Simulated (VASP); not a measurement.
# Cd4TeSe3 (P1) in VASP: relaxation of volume and atoms at fixed shape with PBEsol

Aim: the relaxation of volume and atoms at fixed shape of Cd4TeSe3 with PBEsol.

Everything below comes from runs of VASP 6.6.1. Logs are shortened: lines on timing, memory, paths and dates and some standing lists are left out, and cuts for length are marked.

## (1) The cell of the first run

The typed cell holds 64 atoms: a = 12.365 Å, b = 12.365 Å, c = 12.365 Å, α = 90.00°, β = 90.00°, γ = 90.00°.

## (2) Relaxation of volume and atoms at fixed shape, PBEsol

File INCAR:

```
SYSTEM = Cd4TeSe3
PREC = Accurate ; ENCUT = 500
EDIFF = 1E-7 ; ISMEAR = -1
SIGMA = 0.05 ; LREAL = Auto
LASPH = .TRUE. ; NELM = 120
ALGO = Normal ; ISIF = 8
LWAVE = .FALSE. ; LCHARG = .FALSE.
GGA = PS ; IBRION = 2
NSW = 100 ; EDIFFG = -0.03
ISYM = -1 ; GGA_COMPAT = .FALSE.
NELMIN = 4 ; KPAR = 1
```

File KPOINTS:

```
explicit points
1
Reciprocal
  0.25000000   0.25000000   0.25000000 1
```

File POSCAR:

```
Cd4TeSe3
1.0
   12.3646380000      0.0000000000      0.0000000000
    0.0000000000     12.3646380000      0.0000000000
    0.0000000000      0.0000000000     12.3646380000
Cd Se Te
32 24 8
Direct
    0.9987020000      0.0012050000      0.9985900000
    0.9995060000      0.9994370000      0.5011590000
    0.0015430000      0.5013300000      0.0000370000
    0.0016420000      0.5004500000      0.5001890000
    0.5012150000      0.9999490000      0.0020640000
    0.5002910000      0.9989580000      0.4988530000
    0.4982790000      0.4983920000      0.0042860000
    0.5014180000      0.4981650000      0.5014710000
    0.2468580000      0.2518900000      0.0010880000
    0.2528940000      0.2503060000      0.4983550000
    0.2475530000      0.7486460000      0.9995330000
    0.2498150000      0.7547580000      0.5007250000
    0.7498200000      0.2489390000      0.9991710000
    0.7514970000      0.2501970000      0.4992460000
    0.7486320000      0.7498760000      0.0015530000
    0.7495640000      0.7518910000      0.5013940000
    0.2544330000      0.0005740000      0.2520440000
    0.2471690000      0.9990180000      0.7497960000
    0.2505720000      0.5009760000      0.2505250000
    0.2499260000      0.5028480000      0.7497790000
    0.7491620000      0.9989660000      0.2467570000
    0.7492830000      0.9979140000      0.7480030000
    0.7503190000      0.4978300000      0.2505640000
    0.7477650000      0.4995420000      0.7504100000
    0.9996250000      0.2474260000      0.2487400000
    0.0019200000      0.2471050000      0.7506790000
    0.0005850000      0.7505620000      0.2487890000
    0.9973820000      0.7486710000      0.7510260000
    0.5003070000      0.2534130000      0.2512060000
    0.4973510000      0.2520880000      0.7496200000
    0.5005930000      0.7512980000      0.2517770000
    0.5008740000      0.7494990000      0.7505940000
    0.1232950000      0.1238630000      0.1221490000
    0.1222520000      0.1256660000      0.6259230000
    0.1273900000      0.6261260000      0.6274250000
    0.6275610000      0.1262080000      0.1265390000
    0.6231990000      0.6246750000      0.1281450000
    0.3746800000      0.3751180000      0.1248520000
    0.3731710000      0.3776960000      0.6257890000
    0.3784910000      0.8742830000      0.6288140000
    0.8706110000      0.3738350000      0.1252080000
    0.8748280000      0.3738580000      0.6274870000
    0.8739060000      0.8773020000      0.1236490000
    0.3740300000      0.1230860000      0.3734880000
    0.3748830000      0.1263670000      0.8765680000
    0.3727030000      0.6251010000      0.8755250000
    0.8763160000      0.1224100000      0.8779690000
    0.8745560000      0.6253110000      0.3763490000
    0.8754390000      0.6286870000      0.8746640000
    0.1257850000      0.3767690000      0.3772760000
    0.1234580000      0.3754690000      0.8761410000
    0.1243480000      0.8762870000      0.3718070000
    0.1255880000      0.8740990000      0.8763160000
    0.6237170000      0.3781030000      0.3792260000
    0.6254950000      0.3735880000      0.8765700000
    0.6256180000      0.8765020000      0.3749490000
    0.1246530000      0.6217090000      0.1269840000
    0.6255670000      0.1246980000      0.6232520000
    0.6247960000      0.6275860000      0.6241750000
    0.3752010000      0.8745890000      0.1259200000
    0.8739380000      0.8744960000      0.6251900000
    0.3757300000      0.6264520000      0.3730920000
    0.8769620000      0.1255940000      0.3777330000
    0.6285200000      0.8723430000      0.8755760000
```

Potentials or basis: VASP PAW PBE potentials, release 64 (Cd, Se, Te).

Command:

```bash
> cat potpaw_PBE.64/Cd/POTCAR potpaw_PBE.64/Se/POTCAR potpaw_PBE.64/Te/POTCAR > POTCAR
> mpirun -np 4 vasp_std > vasp.out
```

OUTCAR:

```text
SYSTEM = Cd4TeSe3
   PREC = Accurate
   ENCUT = 500
   EDIFF = 1E-7
   ISMEAR = -1
   LREAL = Auto
   LASPH = .TRUE.
   NELM = 120
   ISIF = 8
   GGA = PS
   IBRION = 2
   NSW = 100
   EDIFFG = -0.03
   ISYM = -1
   NELMIN = 4

 ion  position               nearest neighbor table
   1  0.999  0.001  0.999-  47 2.60  33 2.65  43 2.67  53 2.69
   2  1.000  0.999  0.501-  63 2.66  34 2.67  61 2.67  52 2.69
   3  0.002  0.501  0.000-  57 2.65  51 2.65  49 2.70  41 2.74
   4  0.002  0.500  0.500-  50 2.65  48 2.68  35 2.70  42 2.72
   5  0.501  1.000  0.002-  60 2.68  36 2.69  45 2.70  64 2.72
   6  0.500  0.999  0.499-  56 2.65  58 2.68  44 2.68  40 2.69
[... 56 lines left out ...]
  63  0.877  0.126  0.378-  14 2.65   2 2.66  25 2.67  21 2.75
  64  0.629  0.872  0.876-  15 2.63  22 2.67  32 2.68   5 2.72

IMPORTANT INFORMATION: All symmetrisations will be switched off!
NOSYMM: (Re-)initialisation of all symmetry stuff for point group C_1.

----------------------------------------------------------------------------------------

                                     Primitive cell

  volume of cell :    1890.3587

  direct lattice vectors                    reciprocal lattice vectors
    12.364638000  0.000000000  0.000000000     0.080875801  0.000000000  0.000000000
     0.000000000 12.364638000  0.000000000     0.000000000  0.080875801  0.000000000
     0.000000000  0.000000000 12.364638000     0.000000000  0.000000000  0.080875801

  length of vectors
    12.364638000 12.364638000 12.364638000     0.080875801  0.080875801  0.080875801

  position of ions in fractional coordinates (direct lattice)
     0.998702000  0.001205000  0.998590000
     0.999506000  0.999437000  0.501159000
     0.001543000  0.501330000  0.000037000
     0.001642000  0.500450000  0.500189000
     0.501215000  0.999949000  0.002064000
     0.500291000  0.998958000  0.498853000
[... 56 lines left out ...]
     0.876962000  0.125594000  0.377733000
     0.628520000  0.872343000  0.875576000

  ion indices of the primitive-cell ions
   primitive index   ion index
                 1           1
                 2           2
                 3           3
                 4           4
                 5           5
                 6           6
[... 56 lines left out ...]
                63          63
                64          64

----------------------------------------------------------------------------------------

 KPOINTS: explicit points

Read explicit list of k-points.

 Found      1 k-points:

 Following reciprocal coordinates:
            Coordinates               Weight
  0.250000  0.250000  0.250000      1.000000
   k-points           NKPTS =      1   k-points in BZ     NKDIM =      1   number of bands    NBANDS=    348
   number of dos      NEDOS =    301   number of ions     NIONS =     64
   total plane-waves  NPLWV = 729000
   dimension x,y,z NGX =    90 NGY =   90 NGZ =   90
   dimension x,y,z NGXF=   180 NGYF=  180 NGZF=  180
   ions per type =              32  24   8
   NGX,Y,Z   is equivalent  to a cutoff of  12.10, 12.10, 12.10 a.u.
   NGXF,Y,Z  is equivalent  to a cutoff of  24.20, 24.20, 24.20 a.u.
 SYSTEM =  Cd4TeSe3
   PREC   = accura    normal or accurate (medium, high low for compatibility)
   ISTART =      0    job   : 0-new  1-cont  2-samecut
   ICHARG =      2    charge: 1-file 2-atom 10-const
   ISPIN  =      1    spin polarized calculation?
   LNONCOLLINEAR =      F non collinear calculations
   LSORBIT =      F    spin-orbit coupling
   LASPH  =      T    aspherical Exc in radial PAW
   ENCUT  =  500.0 eV  36.75 Ry    6.06 a.u.  22.54 22.54 22.54*2*pi/ulx,y,z
   NELM   =    120;   NELMIN=  4; NELMDL= -5     # of ELM steps
   EDIFF  = 0.1E-06   stopping-criterion for ELM
   LREAL  =      T    real-space projection
   EDIFFG = -.3E-01   stopping-criterion for IOM
   NSW    =    100    number of steps for IOM
   IBRION =      2    ionic relax: 0-MD 1-quasi-New 2-CG
   NFREE  =      1    steps in history (QN), initial steepest desc. (CG)
   ISIF   =      8    stress and relaxation
   ISYM   =     -1    0-nonsym 1-usesym 2-fastsym
   POTIM  = 0.5000    time-step for ionic-motion
   TEBEG  =    0.0;   TEEND  =   0.0 temperature during run
   PSTRESS=    0.0 pullay stress
   NELECT =     576.0000    total number of electrons
   NUPDOWN=      -1.0000    fix difference up-down
   EMIN   =  10.00;   EMAX   =-10.00  energy-range for DOS
   EFERMI =   0.00;   METHOD = LEGACY
   ISMEAR =    -1;   SIGMA  =   0.05  broadening in eV -4-tet -1-fermi 0-gaus
   EFERMI_NEDOS =   21; number of points for ismear=-14 and -15
   IALGO  =     38    algorithm
   IMIX   =      4    mixing-type and parameters
     AMIX     =   0.40;   BMIX     =  1.00
     AMIX_MAG =   1.60;   BMIX_MAG =  1.00
  volume/ion in A,a.u.               =      29.54       199.32
  Fermi-wavevector in a.u.,A,eV,Ry     =   1.101626  2.081772 16.511762  1.213580
  Thomas-Fermi vector in A             =   2.238056
   LORBIT       =      0    0 simple, 1 ext, 2 COOP (PROOUT), +10 PAW based schemes
   GGA     = PS    functional components
   LHFCALC =     F    Hartree Fock is set to
   AEXX    =    0.0000 exact exchange contribution
   IVDW    =     0    specifies the selected vdW correction
   LEPSILON=     F    determine dielectric tensor
   LRPA    =     F    only Hartree local field effects (RPA)
 conjugate gradient relaxation of ions
 non-spin polarized calculation
  energy-cutoff  :      500.00
  volume of cell :     1890.36
 maximum number of plane-waves:     48002
 NGX is ok and might be reduce to    90
   NGX = 45   NGY = 45   NGZ = 45

--------------------------------------- Ionic step        1  -------------------------------------------

 number of electron     575.9999963 magnetization

 Free energy of the ion-electron system (eV)
  ---------------------------------------------------
  ext. energy  EPLUGINS =         0.00000000
  ---------------------------------------------------
  free energy    TOTEN  =      -190.03116665 eV

  energy without entropy =     -190.03116619  energy(sigma->0) =     -190.03116642

------------------------ aborting loop because EDIFF is reached ----------------------------------------

  FORCE on cell =-STRESS in cart. coord.  units (eV):
  Direction    XX          YY          ZZ          XY          YZ          ZX
  --------------------------------------------------------------------------------------
  -------------------------------------------------------------------------------------
  Total        7.9942809      8.1642932      8.3919039     -3.5790516     -3.1902304     -3.0006160
  in kB        6.7755690      6.9196632      7.1125751     -3.0334324     -2.7038862     -2.5431781
  external PRESSURE =       6.9359358 kB  Pullay stress =       0.0000000 kB
[... 275 lines left out ...]
  FREE ENERGIE OF THE ION-ELECTRON SYSTEM (eV)
  ---------------------------------------------------
  free  energy   TOTEN  =      -191.1135950079 eV

  energy  without entropy=     -191.1135933728  energy(sigma->0) =     -191.11359419

[... ionic steps 4 to 11 ...]

--------------------------------------- Ionic step       12  -------------------------------------------

 number of electron     575.9999972 magnetization

------------------------ aborting loop because EDIFF is reached ----------------------------------------

  FORCE on cell =-STRESS in cart. coord.  units (eV):
  Direction    XX          YY          ZZ          XY          YZ          ZX
  --------------------------------------------------------------------------------------
  -------------------------------------------------------------------------------------
  Total        1.3188442      1.0719239      1.2818417     -1.9878997     -1.9508660     -1.9859583
  in kB        1.1136161      0.9051196      1.0823715     -1.6785584     -1.6472876     -1.6769191
  external PRESSURE =       1.0337024 kB  Pullay stress =       0.0000000 kB
[... 181 lines left out ...]
  energy  without entropy=     -191.6927882667  energy(sigma->0) =     -191.69278906

--------------------------------------- Ionic step       14  -------------------------------------------

 number of electron     575.9999974 magnetization

 Free energy of the ion-electron system (eV)
  ---------------------------------------------------
  ext. energy  EPLUGINS =         0.00000000
  ---------------------------------------------------
  free energy    TOTEN  =      -191.69507030 eV

  energy without entropy =     -191.69506870  energy(sigma->0) =     -191.69506950

 E-fermi :   1.9025     XC(G=0):  -8.9982

 val. band max:        1.1645438657   @ k =   0.2500   0.2500   0.2500
 cond. band min:       2.6271175129   @ k =   0.2500   0.2500   0.2500
 fundamental gap:      1.4625736472
 Fermi energy:         1.9025268770

 k-point     1 :       0.2500    0.2500    0.2500
  band No.  band energies     occupation
      1     -11.3728      2.00000
      2     -11.2958      2.00000
      3     -11.2659      2.00000
      4     -11.2458      2.00000
      5     -11.2166      2.00000
      6     -11.1902      2.00000
[... 292 lines left out ...]
    299       4.0507      0.00000
    300       4.2929      0.00000
 [bands above 300 left out]

------------------------ aborting loop because EDIFF is reached ----------------------------------------

  FORCE on cell =-STRESS in cart. coord.  units (eV):
  Direction    XX          YY          ZZ          XY          YZ          ZX
  --------------------------------------------------------------------------------------
  -------------------------------------------------------------------------------------
  Total        0.2400405     -0.0005901      0.1984708     -1.9660635     -1.9659337     -1.9893226
  in kB        0.2023217     -0.0004974      0.1672841     -1.6571261     -1.6570168     -1.6767304
  external PRESSURE =       0.1230361 kB  Pullay stress =       0.0000000 kB
[... 79 lines left out ...]
  FREE ENERGIE OF THE ION-ELECTRON SYSTEM (eV)
  ---------------------------------------------------
  free  energy   TOTEN  =      -191.6950703031 eV

  energy  without entropy=     -191.6950686993  energy(sigma->0) =     -191.69506950

 reached required accuracy - stopping structural energy minimisation
```

Wall time 47 min (4 MPI ranks of Intel Xeon Platinum 8488C (Sapphire Rapids), shared host); peak memory 0.65 GiB.

What came out:

```
Free energy                           : -191.6951 eV
Relaxed volume                        : 29.70 Å³/atom
Relaxed cell                          : a = 12.388 Å, b = 12.388 Å, c = 12.388 Å, α = 90.00°, β = 90.00°, γ = 90.00°
Space group after relaxing (to 0.1 Å) : P1 (No. 1)
Energy gained by relaxing             : 26.0 meV/atom
Ionic steps                           : 14
Pressure after relaxing               : 0.0 GPa
Largest force after relaxing          : 0.020 eV/Å
Band gap on the k mesh                : 1.46 eV
```

Forces in eV/Å, atoms in the order of the input:
```
Cd  -0.003 -0.006  0.009
Cd  -0.008  0.008  0.008
Cd   0.014 -0.004  0.003
Cd  -0.004  0.002 -0.010
Cd  -0.001  0.006 -0.005
Cd   0.008 -0.009  0.002
Cd  -0.009  0.018  0.001
Cd   0.001 -0.007 -0.004
Cd   0.001  0.002  0.015
Cd  -0.004  0.000 -0.007
Cd   0.011  0.007  0.000
Cd  -0.005 -0.015  0.001
Cd  -0.003 -0.006  0.000
Cd  -0.007  0.000  0.007
Cd   0.008  0.003 -0.008
Cd  -0.008  0.005  0.001
Cd  -0.013  0.000  0.005
Cd   0.003 -0.012  0.001
Cd  -0.001  0.004 -0.008
Cd   0.004  0.008  0.000
Cd  -0.008 -0.010  0.002
Cd   0.006  0.009  0.003
Cd   0.003  0.005 -0.002
Cd   0.000  0.000 -0.007
Cd   0.003  0.001 -0.003
Cd  -0.012 -0.004 -0.013
Cd   0.010  0.008  0.002
Cd  -0.011 -0.002  0.002
Cd  -0.007 -0.010  0.001
Cd   0.014 -0.006 -0.001
Cd   0.006 -0.012 -0.010
Cd  -0.004  0.012 -0.010
Se  -0.006 -0.003  0.001
Se   0.001 -0.005  0.009
Se  -0.002 -0.002  0.004
Se   0.003 -0.006  0.006
Se   0.006  0.004 -0.011
Se   0.017  0.004 -0.002
Se   0.004 -0.004  0.002
Se  -0.003  0.001 -0.009
Se  -0.012  0.007  0.007
Se  -0.005  0.007 -0.001
Se   0.000 -0.002  0.007
Se  -0.005 -0.011  0.005
Se   0.001  0.003 -0.008
Se   0.010  0.003 -0.006
Se   0.005 -0.005  0.009
Se  -0.002  0.006  0.002
Se   0.000  0.007  0.000
Se   0.003  0.012  0.009
Se   0.001 -0.005 -0.002
Se   0.004 -0.003  0.004
Se   0.000  0.004  0.001
Se   0.003 -0.006 -0.003
Se   0.006  0.008  0.004
Se  -0.011 -0.007  0.001
Te   0.004  0.015 -0.001
Te   0.000 -0.006 -0.001
Te  -0.001  0.002 -0.001
Te   0.001  0.003  0.007
Te   0.003 -0.006 -0.001
Te   0.009 -0.008  0.004
Te  -0.014 -0.006 -0.006
Te  -0.007  0.003 -0.005
```

The path:
```
step  energy change (eV)  largest force (eV/Å)  pressure (GPa)  volume (Å³)
   1              0.0000                1.1838            0.69      1890.36
   2             -0.8692                0.6586           -0.40      1925.56
   3             -1.0824                0.4641           -1.14      1953.87
   4             -1.4680                0.4441            0.06      1902.09
   5             -1.4739                0.4775            0.25      1894.78
   6             -1.5746                0.2755            0.13      1897.99
   7             -1.6235                0.1407           -0.02      1902.18
   8             -1.6427                0.0918            0.00      1901.32
   9             -1.6507                0.0862            0.02      1900.30
  10             -1.6573                0.0533           -0.03      1902.32
  11             -1.6595                0.0369           -0.07      1904.13
  12             -1.6611                0.0316            0.10      1897.44
  13             -1.6616                0.0321            0.04      1899.73
  14             -1.6639                0.0198            0.01      1900.87
```

Levels at points of the mesh, in eV from the valence-band top:
| k point | band 284 | band 285 | band 286 | band 287 | band 288 | band 289 | band 290 | band 291 | band 292 | band 293 |
| --- | --- | --- | --- | --- | --- | --- | --- | --- | --- | --- |
| (0.25, 0.25, 0.25) | -0.42 | -0.39 | -0.31 | -0.06 | 0.00 | 1.46 | 2.15 | 2.47 | 2.52 | 2.57 |

Caveat: the PAW data sets were made with another functional, which shifts forces and pressure a little; spin-orbit coupling is left out, which moves the levels of the heavy elements; a shifted mesh leaves out Γ, where band edges can lie. A k mesh can miss the band edges.
